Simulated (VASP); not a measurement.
An input for the unnamed code (written as the equivalent of a VASP run, and not itself run):

Unnamed-code input:
```yaml
crystal:
  lattice:
    - [2.1284607, 3.6572906, -0.0011861]
    - [2.1284607, -3.6572906, 0.0011861]
    - [0.0000000, -0.0007736, -5.1873432]
  atoms:
    - { symbol: Te, position: [0.3152396, 0.6847604, 0.7104269] }
    - { symbol: Te, position: [0.6847604, 0.3152396, 0.2895731] }
    - { symbol: Au, position: [0.0000000, 0.0000000, 0.0000000] }
kpoints:
  mp_grid: { grid: [8, 8, 6] }
hamiltonian:
  xc: pbe
  pseudopotentials: { kind: paw }
scf:
  occupations: { method: methfessel_paxton, width: 0.1 }
  max_iter: 100
relax:
  max_steps: 30
  f_tol: 0.001
output: { forces: true, stress: true, eigenvalues: true }
```

Translate this input to VASP (INCAR, KPOINTS, POSCAR, choice of POTCAR).

One answer among several that fit: 
INCAR:
```
SYSTEM  =  Te2Au
PREC  =  Accurate; ENCUT  =  400; LREAL  =  F
LASPH  =  T
EDIFF  =  1E-8; NELM  =  100; ALGO  =  Normal
LMAXMIX  =  6
ISMEAR  =  1; SIGMA  =  0.1
GGA  =  PE
IBRION  =  1; NSW  =  30; ISIF  =  2
EDIFFG  =  -0.001
LWAVE  =  F; LCHARG  =  F
```

File KPOINTS:
```
Automatic mesh
0
Gamma
8 8 6
0 0 0
```

### POSCAR
```
Te2Au
1
    2.1284607344     3.6572905761    -0.0011861486
    2.1284607344    -3.6572905761     0.0011861486
    0.0000000000    -0.0007735761    -5.1873431536
Te Au
2 1
Direct
  0.3152396078   0.6847603922   0.7104269139
  0.6847603922   0.3152396078   0.2895730861
  0.0000000000   0.0000000000   0.0000000000
```

POTCAR, in this order: Te Au (PBE.64 set). Program: vasp_std.

What does not carry over: each code has its own PAW files, so the cut-off isn't converted (ENCUT is set for VASP's; basis.ecutwfc is left out, and the unnamed code then takes the one that its files recommend); the unnamed code stops its SCF on the density residual and VASP on the energy change (EDIFF).

The compound is Te2Au in the sg12 structure. This run relaxes the ions in a fixed cell. Symmetry was kept, so distortions that lower it aren't found. The start is the result of an earlier pass.
